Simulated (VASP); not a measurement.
Consider the following.

```yaml
crystal:
  lattice:
    - [0.00000, 3.32433, 3.32433]
    - [3.32433, 0.00000, 3.32433]
    - [3.32433, 3.32433, 0.00000]
  atoms:
    - { symbol: Sn, position: [0.00000, 0.00000, 0.00000] }
    - { symbol: Sn, position: [0.25000, 0.25000, 0.25000] }
```

All values below come from PW91 GGA, VASP's PBE PAW potentials (set 64) (plane waves; VASP). Numerical set-up: 520 eV cut-off, Gaussian smearing of 0.050 eV, potentials Sn_d, no spin–orbit coupling (which would split the threefold p level at Γ).

Question: Give the energies of bands 12 to 17 at the high-symmetry points, in eV from the Fermi level.

Answer: 
```
band      Γ      X      U      L      W
----  -----  -----  -----  -----  -----
12    -1.13  -7.27  -6.82  -6.04  -7.23
13     0.09  -2.23  -3.05  -1.01  -2.74
14     0.09  -2.23  -1.90  -1.01  -2.74
15     0.09   0.90   1.14  -0.14   3.21
16     2.15   0.90   3.25   3.20   3.21
17     2.15   7.25   5.45   3.20   4.01
```

It has no gap at this level: it comes out as a metal or semimetal.

The compound is Sn in the diamond structure, grey tin, stable below 13 °C. It was relaxed first, which changed the volume by +8 %.
